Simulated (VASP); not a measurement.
# KTeO3 (Pm-3m) in VASP: notebook

KTeO3 is run at these levels: r2SCAN; tasks: single point.

Program: VASP 6.6.1. These are calculated values, not measurements. Logs are shortened: lines on timing, memory, paths and dates and some standing lists are left out, and cuts for length are marked.

## (1) The cell of the first run

It takes space group Pm-3m (No. 221, cubic). The conventional cell has a = 4.077 Å, b = 4.077 Å, c = 4.077 Å, α = 90.00°, β = 90.00°, γ = 90.00°. Within 3.8 Å of K (site symmetry m-3m) lie 12 O at 2.88 Å and 8 Te at 3.53 Å. Te (site symmetry m-3m) has 6 O at 2.04 Å within 2.7 Å. Within 2.7 Å of O (site symmetry 4/mmm) lie 2 Te at 2.04 Å.

## (2) Single point, r2SCAN

POSCAR reads:

```
KTeO3
1.0
    4.0771657293      0.0000000000      0.0000000000
    0.0000000000      4.0771657293      0.0000000000
    0.0000000000      0.0000000000      4.0771657293
K Te O
1 1 3
Direct
    0.0000000000      0.0000000000      0.0000000000
    0.5000000000      0.5000000000      0.5000000000
    0.5000000000      0.5000000000      0.0000000000
    0.0000000000      0.5000000000      0.5000000000
    0.5000000000      0.0000000000      0.5000000000
```

INCAR.step1 reads:

```
SYSTEM = KTeO3
ALGO     = Normal         ! electronic algorithm
EDIFF    = 1E-4           ! SCF threshold, eV
ENCUT    = 520            ! plane-wave cutoff, eV
GGA      = PE             ! functional
ISMEAR   = -1             ! smearing method
LASPH    = .True.         ! aspherical terms in the spheres
LCHARG   = .False.        ! write CHGCAR
LREAL    = .False.        ! projectors in reciprocal space
LWAVE    = .True.         ! write WAVECAR
NBANDS   = 24             ! bands
NELM     = 100            ! most SCF steps
PREC     = Accurate       ! precision mode
SIGMA    = 0.05           ! smearing width, eV
```

INCAR.step2 reads:

```
SYSTEM = KTeO3
ALGO     = Normal         ! electronic algorithm
EDIFF    = 1E-7           ! SCF threshold, eV
ENCUT    = 520            ! plane-wave cutoff, eV
ISIF     = 2              ! what is computed and relaxed
ISMEAR   = -1             ! smearing method
ISTART   = 1            
LASPH    = .True.         ! aspherical terms in the spheres
LCHARG   = .False.        ! write CHGCAR
LMIXTAU  = .True.       
LREAL    = .False.        ! projectors in reciprocal space
LWAVE    = .False.        ! write WAVECAR
METAGGA  = R2SCAN         ! meta-GGA
NBANDS   = 24             ! bands
NELM     = 100            ! most SCF steps
PREC     = Accurate       ! precision mode
SIGMA    = 0.05           ! smearing width, eV
```

KPOINTS reads:

```
k-points
0
Gamma
  6 6 6
  0 0 0
```

Potentials or basis: VASP PAW PBE potentials, release 64 (K_sv, Te, O).

Command:

```
cat potpaw_PBE.64/K_sv/POTCAR potpaw_PBE.64/Te/POTCAR potpaw_PBE.64/O/POTCAR > POTCAR
cp INCAR.step1 INCAR
mpirun -np 1 vasp_std > vasp.out
cp INCAR.step2 INCAR
mpirun -np 1 vasp_std > vasp.out
```

OUTCAR:

```text
SYSTEM = KTeO3
   EDIFF = 1E-7
   ENCUT = 520
   ISIF = 2
   ISMEAR = -1
   ISTART = 1
   LASPH = .True.
   LREAL = .False.
   METAGGA = R2SCAN
   NELM = 100
   PREC = Accurate

 ion  position               nearest neighbor table
   1  0.000  0.000  0.000-   3 2.88   4 2.88   5 2.88   4 2.88   5 2.88   3 2.88   4 2.88   4 2.88
                             3 2.88   5 2.88   5 2.88   3 2.88   2 3.53   2 3.53   2 3.53   2 3.53
   2  0.500  0.500  0.500-   3 2.04   4 2.04   5 2.04   3 2.04   5 2.04   4 2.04   1 3.53   1 3.53
                             1 3.53   1 3.53   1 3.53   1 3.53   1 3.53   1 3.53
   3  0.500  0.500  0.000-   2 2.04   2 2.04   1 2.88   1 2.88   1 2.88   1 2.88
   4  0.000  0.500  0.500-   2 2.04   2 2.04   1 2.88   1 2.88   1 2.88   1 2.88
   5  0.500  0.000  0.500-   2 2.04   2 2.04   1 2.88   1 2.88   1 2.88   1 2.88

  LATTYP: Found a simple cubic cell.
 ALAT       =     4.0771657293

  Lattice vectors:

 A1 = (   4.0771657293,   0.0000000000,   0.0000000000)
 A2 = (   0.0000000000,   4.0771657293,   0.0000000000)
 A3 = (   0.0000000000,   0.0000000000,   4.0771657293)

Analysis of symmetry for initial positions (statically):
=====================================================================
 Subroutine PRICEL returns:
 Original cell was already a primitive cell.

 Routine SETGRP: Setting up the symmetry group for a
 simple cubic supercell.

 Subroutine GETGRP returns: Found 48 space group operations
 (whereof 48 operations were pure point group operations)
 out of a pool of 48 trial point group operations.

The static configuration has the point symmetry O_h .

Analysis of symmetry for dynamics (positions and initial velocities):
=====================================================================
 Subroutine PRICEL returns:
 Original cell was already a primitive cell.

 Routine SETGRP: Setting up the symmetry group for a
 simple cubic supercell.

 Subroutine GETGRP returns: Found 48 space group operations
 (whereof 48 operations were pure point group operations)
 out of a pool of 48 trial point group operations.

The dynamic configuration has the point symmetry O_h .

 Subroutine INISYM returns: Found 48 space group operations
 (whereof 48 operations are pure point group operations),
 and found     1 'primitive' translations

----------------------------------------------------------------------------------------

                                     Primitive cell

  volume of cell :      67.7759

  direct lattice vectors                    reciprocal lattice vectors
     4.077165729  0.000000000  0.000000000     0.245268421  0.000000000  0.000000000
     0.000000000  4.077165729  0.000000000     0.000000000  0.245268421  0.000000000
     0.000000000  0.000000000  4.077165729     0.000000000  0.000000000  0.245268421

  length of vectors
     4.077165729  4.077165729  4.077165729     0.245268421  0.245268421  0.245268421

  position of ions in fractional coordinates (direct lattice)
     0.000000000  0.000000000  0.000000000
     0.500000000  0.500000000  0.500000000
     0.500000000  0.500000000  0.000000000
     0.000000000  0.500000000  0.500000000
     0.500000000  0.000000000  0.500000000

  ion indices of the primitive-cell ions
   primitive index   ion index
                 1           1
                 2           2
                 3           3
                 4           4
                 5           5

----------------------------------------------------------------------------------------

 KPOINTS: k-points

Automatic generation of k-mesh.
 Grid dimensions read from file:
 generate k-points for:    6    6    6

 Generating k-lattice:

  Cartesian coordinates                     Fractional coordinates (reciprocal lattice)
     0.040878070  0.000000000  0.000000000     0.166666667  0.000000000  0.000000000
     0.000000000  0.040878070  0.000000000     0.000000000  0.166666667  0.000000000
     0.000000000  0.000000000  0.040878070     0.000000000  0.000000000  0.166666667

  Length of vectors
     0.040878070  0.040878070  0.040878070

  Shift w.r.t. Gamma in fractional coordinates (k-lattice)
     0.000000000  0.000000000  0.000000000

 Subroutine IBZKPT returns following result:
 ===========================================

 Found     20 irreducible k-points:

 Following reciprocal coordinates:
            Coordinates               Weight
  0.000000  0.000000  0.000000      1.000000
  0.166667  0.000000  0.000000      6.000000
  0.333333  0.000000  0.000000      6.000000
  0.500000  0.000000  0.000000      3.000000
  0.166667  0.166667  0.000000     12.000000
  0.333333  0.166667  0.000000     24.000000
[... 12 lines left out ...]
  0.500000  0.500000  0.333333      6.000000
  0.500000  0.500000  0.500000      1.000000
   k-points           NKPTS =     20   k-points in BZ     NKDIM =     20   number of bands    NBANDS=     24
   number of dos      NEDOS =    301   number of ions     NIONS =      5
   total plane-waves  NPLWV =  27000
   dimension x,y,z NGX =    30 NGY =   30 NGZ =   30
   dimension x,y,z NGXF=    60 NGYF=   60 NGZF=   60
   ions per type =               1   1   3
   NGX,Y,Z   is equivalent  to a cutoff of  12.23, 12.23, 12.23 a.u.
   NGXF,Y,Z  is equivalent  to a cutoff of  24.46, 24.46, 24.46 a.u.
 SYSTEM =  KTeO3
   PREC   = accura    normal or accurate (medium, high low for compatibility)
   ISTART =      1    job   : 0-new  1-cont  2-samecut
   ICHARG =      0    charge: 1-file 2-atom 10-const
   ISPIN  =      1    spin polarized calculation?
   LNONCOLLINEAR =      F non collinear calculations
   LSORBIT =      F    spin-orbit coupling
   LASPH  =      T    aspherical Exc in radial PAW
   ENCUT  =  520.0 eV  38.22 Ry    6.18 a.u.   7.58  7.58  7.58*2*pi/ulx,y,z
   NELM   =    100;   NELMIN=  2; NELMDL=  0     # of ELM steps
   EDIFF  = 0.1E-06   stopping-criterion for ELM
   LREAL  =      F    real-space projection
   EDIFFG = 0.1E-05   stopping-criterion for IOM
   NSW    =      0    number of steps for IOM
   IBRION =     -1    ionic relax: 0-MD 1-quasi-New 2-CG
   NFREE  =      0    steps in history (QN), initial steepest desc. (CG)
   ISIF   =      2    stress and relaxation
   ISYM   =      2    0-nonsym 1-usesym 2-fastsym
   POTIM  = 0.5000    time-step for ionic-motion
   TEBEG  =    0.0;   TEEND  =   0.0 temperature during run
   PSTRESS=    0.0 pullay stress
   NELECT =      33.0000    total number of electrons
   NUPDOWN=      -1.0000    fix difference up-down
   EMIN   =  10.00;   EMAX   =-10.00  energy-range for DOS
   EFERMI =   0.00;   METHOD = LEGACY
   ISMEAR =    -1;   SIGMA  =   0.05  broadening in eV -4-tet -1-fermi 0-gaus
   EFERMI_NEDOS =   21; number of points for ismear=-14 and -15
   IALGO  =     38    algorithm
   IMIX   =      4    mixing-type and parameters
     AMIX     =   0.40;   BMIX     =  1.00
     AMIX_MAG =   1.60;   BMIX_MAG =  1.00
  volume/ion in A,a.u.               =      13.56        91.47
  Fermi-wavevector in a.u.,A,eV,Ry     =   1.287917  2.433810 22.568384  1.658729
  Thomas-Fermi vector in A             =   2.419902
   LORBIT       =      0    0 simple, 1 ext, 2 COOP (PROOUT), +10 PAW based schemes
   METAGGA = R2SCAN    functional components
   LHFCALC =     F    Hartree Fock is set to
   AEXX    =    0.0000 exact exchange contribution
   IVDW    =     0    specifies the selected vdW correction
   LEPSILON=     F    determine dielectric tensor
   LRPA    =     F    only Hartree local field effects (RPA)
 non-spin polarized calculation
  energy-cutoff  :      520.00
  volume of cell :       67.78
 maximum number of plane-waves:      1856
   NGX = 15   NGY = 15   NGZ = 15

 number of electron      32.9999983 magnetization

 Free energy of the ion-electron system (eV)
  ---------------------------------------------------
  ext. energy  EPLUGINS =         0.00000000
  ---------------------------------------------------
  free energy    TOTEN  =       -56.18504977 eV

  energy without entropy =      -56.17349332  energy(sigma->0) =      -56.17927154

 E-fermi :   4.8530     XC(G=0): -11.0115

 val. band max:        4.8245249178   @ k =   0.3333   0.3333   0.1667
 cond. band min:       5.0570985797   @ k =   0.5000   0.1667   0.0000
 fundamental gap:      0.2325736619
 Fermi energy:         4.8529749923

 k-point     1 :       0.0000    0.0000    0.0000
  band No.  band energies     occupation
      1     -25.2143      2.00000
      2     -17.0013      2.00000
      3     -14.0696      2.00000
      4     -14.0696      2.00000
      5      -8.0225      2.00000
      6      -8.0225      2.00000
[... 16 lines left out ...]
     23      13.0795      0.00000
     24      14.4664      0.00000

 k-point     2 :       0.1667    0.0000    0.0000
  band No.  band energies     occupation
      1     -25.2095      2.00000
      2     -16.8941      2.00000
      3     -14.2843      2.00000
      4     -14.0652      2.00000
      5      -8.0025      2.00000
      6      -8.0025      2.00000
[... 16 lines left out ...]
     23      13.2695      0.00000
     24      13.6365      0.00000

 k-point     3 :       0.3333    0.0000    0.0000
  band No.  band energies     occupation
      1     -25.1999      2.00000
      2     -16.6170      2.00000
      3     -14.7680      2.00000
      4     -14.0565      2.00000
      5      -7.9619      2.00000
      6      -7.9619      2.00000
[... 16 lines left out ...]
     23      13.3235      0.00000
     24      13.8061      0.00000

 k-point     4 :       0.5000    0.0000    0.0000
  band No.  band energies     occupation
      1     -25.1951      2.00000
      2     -16.4134      2.00000
      3     -15.0710      2.00000
      4     -14.0522      2.00000
      5      -7.9413      2.00000
      6      -7.9413      2.00000
[... 16 lines left out ...]
     23      14.3260      0.00000
     24      14.4680      0.00000

 k-point     5 :       0.1667    0.1667    0.0000
  band No.  band energies     occupation
      1     -25.2050      2.00000
      2     -16.7835      2.00000
      3     -14.3645      2.00000
      4     -14.1785      2.00000
      5      -8.0000      2.00000
      6      -7.9848      2.00000
[... 16 lines left out ...]
     23      13.2409      0.00000
     24      13.5160      0.00000

 k-point     6 :       0.3333    0.1667    0.0000
  band No.  band energies     occupation
      1     -25.1961      2.00000
      2     -16.4950      2.00000
      3     -14.7802      2.00000
      4     -14.2127      2.00000
      5      -7.9785      2.00000
      6      -7.9492      2.00000
[... 16 lines left out ...]
     23      13.5352      0.00000
     24      13.9999      0.00000
[... 271 lines left out ...]
 k-point    17 :       0.3333    0.3333    0.3333
  band No.  band energies     occupation
      1     -25.1790      2.00000
      2     -15.7548      2.00000
      3     -14.8361      2.00000
      4     -14.8361      2.00000
      5      -8.9068      2.00000
      6      -8.0723      2.00000
[... 16 lines left out ...]
     23      14.5745      0.00000
     24      15.2264      0.00000

 k-point    18 :       0.5000    0.3333    0.3333
  band No.  band energies     occupation
      1     -25.1759      2.00000
      2     -15.4860      2.00000
      3     -15.0647      2.00000
      4     -14.8233      2.00000
      5      -9.2929      2.00000
      6      -8.0993      2.00000
[... 16 lines left out ...]
     23      14.9367      0.00000
     24      15.0582      0.00000

 k-point    19 :       0.5000    0.5000    0.3333
  band No.  band energies     occupation
      1     -25.1730      2.00000
      2     -15.1688      2.00000
      3     -15.0558      2.00000
      4     -15.0558      2.00000
      5      -9.7178      2.00000
      6      -8.1133      2.00000
[... 16 lines left out ...]
     23      14.6283      0.00000
     24      14.7096      0.00000

 k-point    20 :       0.5000    0.5000    0.5000
  band No.  band energies     occupation
      1     -25.1704      2.00000
      2     -15.0415      2.00000
      3     -15.0415      2.00000
      4     -15.0415      2.00000
      5     -10.2051      2.00000
      6      -8.1517      2.00000
[... 16 lines left out ...]
     23      14.5399      0.00000
     24      14.5399      0.00000

------------------------ aborting loop because EDIFF is reached ----------------------------------------

  FORCE on cell =-STRESS in cart. coord.  units (eV):
  Direction    XX          YY          ZZ          XY          YZ          ZX
  --------------------------------------------------------------------------------------
  -------------------------------------------------------------------------------------
  Total       -0.2197129     -0.2197129     -0.2197129     -0.0000000      0.0000000     -0.0000000
  in kB       -5.1938685     -5.1938685     -5.1938685     -0.0000000      0.0000000     -0.0000000
  external PRESSURE =      -5.1938685 kB  Pullay stress =       0.0000000 kB

 VOLUME and BASIS-vectors are now :
 -----------------------------------------------------------------------------
  energy-cutoff  :      520.00
  volume of cell :       67.78
      direct lattice vectors                 reciprocal lattice vectors
     4.077165729  0.000000000  0.000000000     0.245268421  0.000000000  0.000000000
     0.000000000  4.077165729  0.000000000     0.000000000  0.245268421  0.000000000
     0.000000000  0.000000000  4.077165729     0.000000000  0.000000000  0.245268421

 POSITION                                       TOTAL-FORCE (eV/Angst)
 -----------------------------------------------------------------------------------
      0.00000      0.00000      0.00000         0.000000      0.000000      0.000000
      2.03858      2.03858      2.03858         0.000000      0.000000      0.000000
      2.03858      2.03858      0.00000         0.000000      0.000000      0.000000
      0.00000      2.03858      2.03858         0.000000      0.000000      0.000000
      2.03858      0.00000      2.03858         0.000000      0.000000      0.000000
 -----------------------------------------------------------------------------------
    total drift:                                0.000000      0.000000     -0.000000

  FREE ENERGIE OF THE ION-ELECTRON SYSTEM (eV)
  ---------------------------------------------------
  free  energy   TOTEN  =       -56.1850497705 eV

  energy  without entropy=      -56.1734933191  energy(sigma->0) =      -56.17927154
```

Wall time 88 s (1 thread of AMD EPYC 9R45 (Zen 5), shared host); peak memory 0.16 GiB.

Results:

```yaml
Free_energy: -56.1850 eV
Pressure: -0.5 GPa
Band_gap_on_the_k_mesh: zero (an odd number of electrons rules out a gap without spin polarisation)
```

Caveat: the PAW data sets were made with another functional, which shifts forces and pressure a little; spin-orbit coupling is left out, which moves the levels of the heavy elements; an odd number of electrons without spin polarisation forces a metal; a magnetic or distorted state may lie lower.

(Continued in part 2 of 2.)
